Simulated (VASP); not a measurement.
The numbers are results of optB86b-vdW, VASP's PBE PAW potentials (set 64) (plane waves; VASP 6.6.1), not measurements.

The input files of a VASP run:

### POSCAR
```
WSi2
1
   -1.6114062499     1.6114062499     3.9312720357
    1.6114062499    -1.6114062499     3.9312720357
    1.6114062499     1.6114062499    -3.9312720357
Si W
2 1
Direct
  0.6653211915   0.6653211915   0.0000000000
  0.3346788085   0.3346788085   0.0000000000
  0.0000000000   0.0000000000   0.0000000000
```

INCAR:
```
! general
SYSTEM  =WSi2
PREC    =Accurate
ENCUT   =520   ! plane-wave cut-off (eV)
LREAL   =.FALSE.
LASPH   =.TRUE.
ICHARG  =11   ! fixed density

! electronic loop
EDIFF   =1E-7   ! SCF stop (eV)
NELM    =100
ALGO    =Normal
LMAXMIX =6

! smearing
ISMEAR  =0
SIGMA   =0.05   ! width (eV)

! functional
GGA     =MK
LUSE_VDW=.TRUE.
AGGAC   =0.0
PARAM1  =0.1234
PARAM2  =1.0

! output
LWAVE   =.FALSE.
LCHARG  =.FALSE.
LORBIT  =11   ! lm-projected
```

### KPOINTS
```
k-points along high-symmetry lines
10
Line-mode
Reciprocal
  0.000000   0.000000   0.000000 ! GAMMA
  0.000000   0.000000   0.500000 ! X

  0.000000   0.000000   0.500000 ! X
  0.250000   0.250000   0.250000 ! P

  0.250000   0.250000   0.250000 ! P
  0.000000   0.500000  -0.000000 ! N

  0.000000   0.500000  -0.000000 ! N
  0.000000   0.000000   0.000000 ! GAMMA

  0.000000   0.000000   0.000000 ! GAMMA
  0.500000   0.500000  -0.500000 ! M

  0.500000   0.500000  -0.500000 ! M
  0.292017   0.707983  -0.292017 ! S

 -0.292017   0.292017   0.292017 ! S_0
  0.000000   0.000000   0.000000 ! GAMMA

  0.000000   0.000000   0.500000 ! X
 -0.084034   0.084034   0.500000 ! R

  0.500000   0.500000  -0.084034 ! G
  0.500000   0.500000  -0.500000 ! M
```

POTCAR, in this order: Si W_sv (PBE.64 set). Program: vasp_std. Read from the step before: CHGCAR.

The run wrote:

OUTCAR:
```
 ion  position               nearest neighbor table
   1  0.665  0.665  0.000-   2 2.60   3 2.62   3 2.62   3 2.62   3 2.62   3 2.63   2 2.64   2 2.64
                             2 2.64   2 2.64
   2  0.335  0.335  0.000-   1 2.60   3 2.62   3 2.62   3 2.62   3 2.62   3 2.63   1 2.64   1 2.64
                             1 2.64   1 2.64
   3  0.000  0.000  0.000-   1 2.62   1 2.62   1 2.62   2 2.62   1 2.62   2 2.62   2 2.62   2 2.62
                             1 2.63   2 2.63
  LATTYP: Found a body centered tetragonal cell.
 ALAT       =     3.2228124998
 C/A-ratio  =     2.4396529652
 Subroutine PRICEL returns:
 Original cell was already a primitive cell.
 Subroutine GETGRP returns: Found 16 space group operations
The static configuration has the point symmetry D_4h.
The dynamic configuration has the point symmetry D_4h.
 Subroutine INISYM returns: Found 16 space group operations
   k-points           NKPTS =     90   k-points in BZ     NKDIM =     90   number of bands    NBANDS=     15
   number of dos      NEDOS =    301   number of ions     NIONS =      3
   total plane-waves  NPLWV =  46656
   dimension x,y,z NGX =    36 NGY =   36 NGZ =   36
   dimension x,y,z NGXF=    72 NGYF=   72 NGZF=   72
   ions per type =               2   1
   PREC   = accura    normal or accurate (medium, high low for compatibility)
   ISTART =      0    job   : 0-new  1-cont  2-samecut
   ICHARG =     11    charge: 1-file 2-atom 10-const
...
```

OSZICAR:
```
       N       E                     dE             d eps       ncg     rms          rms(c)
DAV:   1     0.132168394105E+03    0.13217E+03   -0.11393E+04  2716   0.148E+03
DAV:   2    -0.143128024857E+02   -0.14648E+03   -0.14441E+03  3141   0.358E+02
DAV:   3    -0.185662628554E+02   -0.42535E+01   -0.40813E+01  3548   0.516E+01
DAV:   4    -0.186021883206E+02   -0.35925E-01   -0.35887E-01  3127   0.547E+00
DAV:   5    -0.186026662296E+02   -0.47791E-03   -0.47788E-03  3533   0.631E-01
DAV:   6    -0.186026774818E+02   -0.11252E-04   -0.11253E-04  3212   0.963E-02
DAV:   7    -0.186026778653E+02   -0.38352E-06   -0.38240E-06  3652   0.165E-02
DAV:   8    -0.186026778782E+02   -0.12905E-07   -0.14701E-07  2991   0.319E-03
   1 F= -.18602678E+02 E0= -.18602254E+02  d E =-.848392E-03
```

File OUTCAR:
```
 val. band max:       11.7923352416   @ k =   0.2500   0.2500   0.2500

 cond. band min:      11.8521804472   @ k =   0.0000   0.0000   0.0556



 k-point     1 :       0.0000    0.0000    0.0000
  band No.  band energies     occupation
      1     -62.1187      2.00000
      2     -26.3635      2.00000
      3     -26.3448      2.00000
      4     -26.3448      2.00000
      5      -2.2027      2.00000
      6       4.9965      2.00000
      7       8.0031      2.00000
      8       8.5031      2.00000
      9       8.9439      2.00000
     10       8.9439      2.00000
     11      12.3575      0.00000
     12      14.4434      0.00000
     13      14.8149      0.00000
     14      14.8149      0.00000
     15      14.8494      0.00000

 k-point     2 :       0.0000    0.0000    0.0556
  band No.  band energies     occupation
      1     -62.1183      2.00000
      2     -26.3623      2.00000
      3     -26.3510      2.00000
      4     -26.3502      2.00000
      5      -2.1033      2.00000
      6       5.0875      2.00000
      7       7.6595      2.00000
      8       8.5243      2.00000
      9       8.6908      2.00000
     10       9.3058      2.00000
     11      11.8522      0.43158
     12      14.2888      0.00000
     13      14.8888      0.00000
     14      14.9121      0.00000
     15      15.1384      0.00000

 k-point     3 :       0.0000    0.0000    0.1111
  band No.  band energies     occupation
      1     -62.1171      2.00000
      2     -26.3685      2.00000
      3     -26.3659      2.00000
      4     -26.3589      2.00000
      5      -1.8094      2.00000
      6       5.3449      2.00000
      7       7.1440      2.00000
      8       8.0826      2.00000
      9       8.5918      2.00000
     10       9.8110      2.00000
     11      10.7575      2.00000
     12      14.0767      0.00000
     13      15.0823      0.00000
     14      15.1199      0.00000
     15      15.6955      0.00000

...
```

The density is held fixed in this step, so its total energy and stress have no physical meaning. Unless said otherwise, spin-orbit coupling is left out, though it shifts the bands of the heavy elements here.

The compound is WSi2 in the MoSi2 type structure. It was relaxed first. It is a metal at this level: band 11 is empty at Γ and full a little further along the line to X, so the "val. band max" and "cond. band min" in the log are only the sampled levels next to the Fermi level, not the edges of a gap.
